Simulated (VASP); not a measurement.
# MnGe: magnetic orders

Is MnGe a ferromagnet or an antiferromagnet at this level? The start is a computed cell from the Materials Project.

Calculated with VASP 6.6.1; PBEsol, spin-polarised, from parallel moments; plane waves and PAW (Mn_pv, Ge_d), in the first sound run; inputs show where later runs differ.

**1. The structure**

Symmetry: P2_13, No. 198, cubic system. The conventional cell has a = 4.725 Å, b = 4.725 Å, c = 4.725 Å, α = 90.00°, β = 90.00°, γ = 90.00°. Nearest to Mn lie 7 Ge at 2.41 to 2.65 Å. Ge has 7 Mn at 2.41 to 2.65 Å nearest. Farther neighbours are not listed.

As a file:

```cif
data_structure
_symmetry_space_group_name_H-M 'P2_13'
_symmetry_Int_Tables_number 198
_cell_length_a 4.7250
_cell_length_b 4.7250
_cell_length_c 4.7250
_cell_angle_alpha 90.000
_cell_angle_beta 90.000
_cell_angle_gamma 90.000
_cell_volume 105.49
loop_
_atom_site_label
_atom_site_type_symbol
_atom_site_symmetry_multiplicity
_atom_site_Wyckoff_symbol
_atom_site_fract_x
_atom_site_fract_y
_atom_site_fract_z
_atom_site_occupancy
Mn1 Mn 4 a 0.63711 0.13711 0.36289 1
Ge1 Ge 4 a 0.34236 0.84236 0.65764 1
```

**2. Magnetic order, 8 atoms, start order ferro**

Each run starts from other signs of the moments at the same geometry and cutoff; gentle mixing helps it keep them. Any wave vector in a name is a fraction of the reciprocal vectors of the first cell as typed.

INCAR

```
SYSTEM = MnGe
PREC = Normal
ENCUT = 380
EDIFF = 1E-06
NELM = 150
ISMEAR = -1
SIGMA = 0.05
LREAL = .FALSE.
ALGO = Normal
GGA = PS
NBANDS = 68
ISPIN = 2
MAGMOM = 3.5 3.5 3.5 3.5 0 0 0 0
LMAXMIX = 4
LORBIT = 11
LWAVE = .FALSE.
LCHARG = .TRUE.
KPAR = 4
AMIX = 0.2
BMIX = 1E-04
AMIX_MAG = 0.8
BMIX_MAG = 1E-04
```

POSCAR

```
MnGe
1.0
    4.7250030600      0.0000000000      0.0000000000
    0.0000000000      4.7250030600      0.0000000000
    0.0000000000      0.0000000000      4.7250030600
Mn Ge
4 4
Direct
    0.6371118200      0.1371118200      0.3628881800
    0.1371118200      0.3628881800      0.6371118200
    0.3628881800      0.6371118200      0.1371118200
    0.8628881800      0.8628881800      0.8628881800
    0.3423633700      0.8423633700      0.6576366300
    0.8423633700      0.6576366300      0.3423633700
    0.6576366300      0.3423633700      0.8423633700
    0.1576366300      0.1576366300      0.1576366300
```

KPOINTS

```
Automatic mesh
0
Gamma
8 8 8
0 0 0
```

PAW data sets: Mn_pv and Ge_d (PBE family, release 64).

Run with:

```bash
$ mpirun -np 4 vasp_std
```

What it wrote:

```text
[banner, memory and clock lines left out]
running    4 mpi-ranks, on    1 nodes
 distrk:  each k-point on    1 cores,    4 groups
 distr:  one band on    1 cores,    1 groups

 POSCAR found type information on POSCAR MnGe
 POSCAR found :  2 types and       8 ions
|                                                                             |
|               ----> ADVICE to this user running VASP <----                  |
|                                                                             |
|     You enforced a specific xc type in the INCAR file but a different       |
|     [... a line on the potential file left out ...]
|     I HOPE YOU KNOW WHAT YOU ARE DOING!                                     |
|                                                                             |

 LDA part: xc-table for (Slater+PW92), standard interpolation
 POSCAR, INCAR and KPOINTS ok, starting setup
 FFT: planning ... GRIDC
 FFT: planning ... GRID_SOFT
 FFT: planning ... GRID
 WAVECAR not read
 entering main loop
       N       E                     dE             d eps       ncg     rms          rms(c)
DAV:   1     0.124688565689E+04    0.12469E+04   -0.42227E+04 15568   0.355E+03
DAV:   2     0.169856568238E+03   -0.10770E+04   -0.10362E+04 12240   0.894E+02
DAV:   3    -0.497346702151E+02   -0.21959E+03   -0.20902E+03 12296   0.253E+02
DAV:   4    -0.651343062281E+02   -0.15400E+02   -0.15107E+02 14164   0.737E+01
DAV:   5    -0.655931465693E+02   -0.45884E+00   -0.45729E+00 13688   0.147E+01    0.324E+01
DAV:   6    -0.604843007013E+02    0.51088E+01   -0.26488E+01 13428   0.305E+01    0.985E+00
DAV:   7    -0.602666110417E+02    0.21769E+00   -0.20295E+00 13220   0.980E+00    0.732E+00
DAV:   8    -0.600255486170E+02    0.24106E+00   -0.46937E-01 15076   0.458E+00    0.386E+00
DAV:   9    -0.599587687211E+02    0.66780E-01   -0.19601E-01 14208   0.269E+00    0.126E+00
DAV:  10    -0.599553730774E+02    0.33956E-02   -0.36818E-02 13016   0.170E+00    0.491E-01
DAV:  11    -0.599535349255E+02    0.18382E-02   -0.76231E-03 15848   0.830E-01    0.203E-01
DAV:  12    -0.599536185361E+02   -0.83611E-04   -0.96363E-04 13252   0.189E-01    0.110E-01
DAV:  13    -0.599536243045E+02   -0.57684E-05   -0.83697E-05 15164   0.689E-02    0.450E-02
DAV:  14    -0.599536248956E+02   -0.59111E-06   -0.30143E-05 13368   0.387E-02    0.223E-02
DAV:  15    -0.599536257958E+02   -0.90024E-06   -0.45357E-06  9836   0.157E-02
   1 F= -.59953626E+02 E0= -.59935976E+02  d E =-.352996E-01  mag=     7.7717
```

Run time: 37 s. Hardware: 4 MPI ranks of AMD EPYC 9R45, shared host; peak memory 1.3 GiB; 2.4 min of CPU time.

The logs omit lines about the potential files and the build; timing stands in the text.

Parts of OUTCAR (step 2):

```text
ion  position               nearest neighbor table
   1  0.637  0.137  0.363-   5 2.41   6 2.47   7 2.47   8 2.47   8 2.65   6 2.65   7 2.65   4 2.90
                             2 2.90   4 2.90   3 2.90   3 2.90   2 2.90
   2  0.137  0.363  0.637-   6 2.41   5 2.47   7 2.47   8 2.47   7 2.65   8 2.65   5 2.65   4 2.90
                             1 2.90   3 2.90   4 2.90   3 2.90   1 2.90
   3  0.363  0.637  0.137-   7 2.41   6 2.47   5 2.47   8 2.47   8 2.65   5 2.65   6 2.65   4 2.90
                             1 2.90   2 2.90   1 2.90   4 2.90   2 2.90
   4  0.863  0.863  0.863-   8 2.41   6 2.47   7 2.47   5 2.47   6 2.65   7 2.65   5 2.65   1 2.90
                             2 2.90   2 2.90   3 2.90   3 2.90   1 2.90
   5  0.342  0.842  0.658-   1 2.41   2 2.47   3 2.47   4 2.47   4 2.65   2 2.65   3 2.65
   6  0.842  0.658  0.342-   2 2.41   1 2.47   3 2.47   4 2.47   3 2.65   4 2.65   1 2.65
   7  0.658  0.342  0.842-   3 2.41   2 2.47   1 2.47   4 2.47   4 2.65   1 2.65   2 2.65
   8  0.158  0.158  0.158-   4 2.41   2 2.47   3 2.47   1 2.47   2 2.65   3 2.65   1 2.65

  LATTYP: Found a simple cubic cell.
 ALAT       =     4.7250030600

 Subroutine GETGRP returns: Found 12 space group operations
 (whereof  3 operations were pure point group operations)

The static configuration has the point symmetry C_3 .
 The point group associated with its full space group is T   .

 Found     45 irreducible k-points:

   k-points           NKPTS =     45   k-points in BZ     NKDIM =     45   number of bands    NBANDS=     68

   dimension x,y,z NGX =    24 NGY =   24 NGZ =   24
   dimension x,y,z NGXF=    48 NGYF=   48 NGZF=   48

   ENCUT  =  380.0 eV  27.93 Ry    5.28 a.u.   7.51  7.51  7.51*2*pi/ulx,y,z

   NELECT =     108.0000    total number of electrons

 k-points in reciprocal lattice and weights: Automatic mesh
   0.00000000  0.00000000  0.00000000       0.002
   0.12500000  0.00000000  0.00000000       0.012
   0.25000000  0.00000000  0.00000000       0.012
   0.37500000  0.00000000  0.00000000       0.012
   0.50000000  0.00000000  0.00000000       0.006
   0.12500000  0.12500000  0.00000000       0.023
   0.25000000  0.12500000  0.00000000       0.023
  -0.12500000  0.25000000  0.00000000       0.023
   0.37500000  0.12500000  0.00000000       0.023
[...]
0.50000000  0.50000000  0.37500000       0.012
   0.50000000  0.50000000  0.50000000       0.002

 average (electrostatic) potential at core
       1 -64.8825       2 -64.8825       3 -64.8825       4 -64.8825       5 -69.4402
       6 -69.4402       7 -69.4402       8 -69.4402

 E-fermi :   9.3019

 spin component 1
 k-point     1 :       0.0000    0.0000    0.0000
  band No.  band energies     occupation
    ...
     55       8.5510      1.00000
     56       8.5510      1.00000
     57       9.2404      0.77370
     58       9.2404      0.77370
     59       9.2404      0.77370
     60      11.1242      0.00000
     61      11.1242      0.00000
     62      11.1242      0.00000
     63      12.2941      0.00000
     64      12.2941      0.00000
    ...

 k-point     2 :       0.1250    0.0000    0.0000
  band No.  band energies     occupation
    ...
     54       8.5244      1.00000
     55       8.5605      1.00000
     56       8.7489      0.99998
     57       9.1069      0.98016
     58       9.2081      0.86701
     59       9.5347      0.00941
     60      10.7238      0.00000
     61      10.9826      0.00000
     62      11.3151      0.00000
     63      11.7688      0.00000
    ...

 k-point     3 :       0.2500    0.0000    0.0000
  band No.  band energies     occupation
    ...
     54       8.4522      1.00000
     55       8.5916      1.00000
     56       8.7803      0.99997
     57       9.0161      0.99672
     58       9.1192      0.97476
     59      10.1497      0.00000
     60      10.4413      0.00000
     61      10.7422      0.00000
     62      11.1190      0.00000
     63      11.2773      0.00000
    ...

 k-point     4 :       0.3750    0.0000    0.0000
  band No.  band energies     occupation
    ...
     54       8.3714      1.00000
     55       8.6570      1.00000
     56       8.7436      0.99999
     57       8.9377      0.99931
     58       8.9943      0.99788
     59      10.3216      0.00000
     60      10.3725      0.00000
     61      10.5117      0.00000
     62      10.6929      0.00000
     63      11.9988      0.00000
    ...

 k-point     5 :       0.5000    0.0000    0.0000
  band No.  band energies     occupation
    ...
     54       8.3058      1.00000
     55       8.7327      0.99999
     56       8.7327      0.99999
     57       8.8966      0.99970
     58       8.8966      0.99970
     59      10.3486      0.00000
     60      10.3486      0.00000
     61      10.4585      0.00000
     62      10.4585      0.00000
     63      12.9745      0.00000
    ...

 k-point     6 :       0.1250    0.1250    0.0000
  band No.  band energies     occupation
    ...
     53       8.3974      1.00000
     54       8.4904      1.00000
     55       8.5457      1.00000
     56       8.7707      0.99998
     57       9.0507      0.99346
     58       9.3115      0.45195
     59       9.5666      0.00499
     60      10.6212      0.00000
     61      10.7651      0.00000
     62      11.4494      0.00000
    ...

  Total       -3.1280927     -3.1280927     -3.1280927      0.0000000      0.0000000      0.0000000
  in kB      -47.5098779    -47.5098779    -47.5098779      0.0000000      0.0000000      0.0000000
  external PRESSURE =     -47.5098779 kB  Pullay stress =       0.0000000 kB

  energy-cutoff  :      380.00
  volume of cell :      105.49
      direct lattice vectors                 reciprocal lattice vectors
     4.725003060  0.000000000  0.000000000     0.211640075  0.000000000  0.000000000
     0.000000000  4.725003060  0.000000000     0.000000000  0.211640075  0.000000000
     0.000000000  0.000000000  4.725003060     0.000000000  0.000000000  0.211640075

 POSITION                                       TOTAL-FORCE (eV/Angst)
 -----------------------------------------------------------------------------------
      3.01036      0.64785      1.71465        -0.025667     -0.025667      0.025667
      0.64785      1.71465      3.01036        -0.025667      0.025667     -0.025667
      1.71465      3.01036      0.64785         0.025667     -0.025667     -0.025667
      4.07715      4.07715      4.07715         0.025667      0.025667      0.025667
      1.61767      3.98017      3.10734         0.040680      0.040680     -0.040680
      3.98017      3.10734      1.61767         0.040680     -0.040680      0.040680
      3.10734      1.61767      3.98017        -0.040680      0.040680      0.040680
      0.74483      0.74483      0.74483        -0.040680     -0.040680     -0.040680
 -----------------------------------------------------------------------------------
    total drift:                                0.000008      0.000007      0.000000

  FREE ENERGIE OF THE ION-ELECTRON SYSTEM (eV)
  ---------------------------------------------------
  free  energy   TOTEN  =       -59.9536257958 eV

  energy  without entropy=      -59.9183262052  energy(sigma->0) =      -59.93597600

 total charge
# of ion       s       p       d       tot
------------------------------------------
    1        0.293   6.307   5.210  11.810
    2        0.293   6.307   5.210  11.810
    3        0.293   6.307   5.210  11.810
    4        0.293   6.307   5.210  11.810
    5        1.120   1.265  10.102  12.487
    6        1.120   1.265  10.102  12.487
    7        1.120   1.265  10.102  12.487
    8        1.120   1.265  10.102  12.487
--------------------------------------------------
tot          5.653  30.289  61.247  97.188

 magnetization (x)
# of ion       s       p       d       tot
------------------------------------------
    1        0.001   0.003   2.075   2.079
    2        0.001   0.003   2.075   2.079
    3        0.001   0.003   2.075   2.079
    4        0.001   0.003   2.075   2.079
    5       -0.025  -0.103   0.007  -0.121
    6       -0.025  -0.103   0.007  -0.121
    7       -0.025  -0.103   0.007  -0.121
    8       -0.025  -0.103   0.007  -0.121
--------------------------------------------------
tot         -0.098  -0.398   8.327   7.831

[... 6 further parts left out ...]
```

The magnetic state follows from one typed start and may not be the lowest. LASPH is off, so gradient terms of the non-spherical density inside the spheres are left out; for open d or f shells this can shift gaps and moments. The PAW data sets were made with PBE, which is usual practice but a small mismatch for other functionals.

This step gave:

| Item | Value |
| --- | --- |
| electronic cycles | 15 |
| electrons | 108 |
| free energy (TOTEN) | -59.9536 eV |
| energy at zero smearing | -59.9360 eV |
| Fermi energy | 9.302 eV |
| moment of the cell, from the last line of the log | 7.772 μB |
| metallic | yes |

Spin moment in the PAW sphere by atom:

```
atom  spin moment in the PAW sphere (μB)
 Mn1                                2.08
 Mn2                                2.08
 Mn3                                2.08
 Mn4                                2.08
 Ge5                               -0.12
 Ge6                               -0.12
 Ge7                               -0.12
 Ge8                               -0.12
```

Spin density in the ac plane at fractional y = 0.137, with atoms of Mn and Ge within 0.2 Å of it.

Ten even steps from '_' (0.0 e/Å³) to '@' (2.9 e/Å³), each cell a mean:
```
____________________________
____________________________
____________________________
____________________________
____________________________
____________________________
__________________..________
______________..==**::______
______________::%%@@==..____
______________::**##--______
________________..::________
____________________________
____________________________
____________________________
```
Columns run along a (4.7 Å), rows up along c (4.7 Å). Atoms in or near the plane, at fractional coordinates: Mn at (0.64, 0.36), Ge at (0.16, 0.16).

Valence density in the ac plane at fractional y = 0.137, with atoms of Mn and Ge within 0.2 Å of it. It is the smooth field of the valence electrons, not physical close to the nuclei.

Values in e/Å³, 14 rows by 14 columns, each cell a mean:
```
 0  0  0  0  0  0  0  0  0  0  0  0  0  0
 0  0  0  0  0  0  0  0  0  0  0  0  0  0
 0  0  0  0  0  0  0  0  0  0  0  0  0  0
 0  0  0  0  0  0  0  0  0  0  0  0  0  0
 0  0  0  0  0  0  0  0  0  0  0  0  0  0
 0  0  0  0  0  0  0  0  0  0  0  0  0  0
 0  0  0  0  0  0  0  1  1  2  1  0  0  0
 0  0  0  0  0  0  0  2  8  9  4  1  0  0
 0  0  0  0  0  0  1  4 12 15  8  1  0  0
 1  2  2  2  1  0  1  3  9 11  6  1  0  0
 2  7 10  7  2  0  0  1  2  3  1  0  0  0
 3 10 16 10  2  0  0  0  0  0  0  0  0  0
 2  7 10  7  2  0  0  0  0  0  0  0  0  0
 1  2  3  2  0  0  0  0  0  0  0  0  0  0
```
Columns run along a (4.7 Å), rows up along c (4.7 Å). Atoms in or near the plane, at fractional coordinates: Mn at (0.64, 0.36), Ge at (0.16, 0.16).

The largest moment at the end is 2.08 μB, and the moments of the cell sum to 7.77 μB.

(Continued in part 2 of 3.)

[Lines on the potential files, build, host, timing and source positions are cut from VASP's logs without a mark.]

[Logs are printed without paths, hosts, clocks, repeated set-up lines and the standing remarks that a program may print on its own settings, such as how far it seeks lower states.]

[Hosts, paths, dates, database ids (printed as entryN), source tags and the programs' standing remarks are cut or masked in the printed files.]

[Runs that stopped without an error message from VASP are left out.]

[In band tables of VASP the shares of atoms and orbitals are scaled to a sum of 1 inside the atoms' spheres.]
